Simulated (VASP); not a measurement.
The system is BaAs2.

```
CELL_PARAMETERS angstrom
4.09955 0.00000 0.00000
0.00000 4.09955 0.00000
0.00000 0.00000 5.30125
ATOMIC_POSITIONS crystal
Ba 0.00000 0.00000 0.50000
As 0.00000 0.50000 0.00000
As 0.50000 0.00000 0.00000
```

The cell was built by a generator and needn't be a form met in nature.

* Program: VASP 6.6.1
* Task: single point
* Functional: PBE
* Potentials or basis: VASP PAW PBE potentials, release 64 (Ba_sv, As)
* Cutoff: 520 eV
* k mesh: 7 × 7 × 5
* Occupations: fermi-dirac, width 0.05 eV
* Spin: no spin polarisation

On this cell: pressure 0.6 GPa; largest force under 0.003 eV/Å; band gap on the k mesh none (metal or under the smearing width).

The same run follows on a disturbed copy (atoms moved at random, drawn with an rms of 0.05 Å):

```
Ba As
1.0
     4.09955    0.00000    0.00000
     0.00000    4.09955    0.00000
     0.00000    0.00000    5.30125
Ba As
1 2
Direct
  0.99140 0.00154 0.50439
  0.99826 0.50268 0.00682
  0.50469 0.00081 0.99781
```

Task: What changes?

Result: The energy (extrapolated to zero smearing) moves by +0.7 meV/atom; pressure 0.6 GPa; largest force 0.234 eV/Å; band gap on the k mesh none (metal or under the smearing width).

Forces on the atoms (eV/Å):
```
Ba   0.114  0.010 -0.073
As  -0.223  0.054 -0.047
As   0.109 -0.064  0.120
```

Stress tensor (GPa, compression positive):
```
 0.59  0.05 -0.10
 0.05  0.56  0.01
-0.10  0.01  0.77
```

Timing: of two timed runs behind this (PBE single point; inputs of 3 atoms), the shorter took 25 s of wall time and the longer 91 s, on one MPI rank of AMD EPYC 9R45 (Zen 5). Launch command: `mpirun -np 1 vasp_std > vasp.out`. The hosts were shared with other jobs.
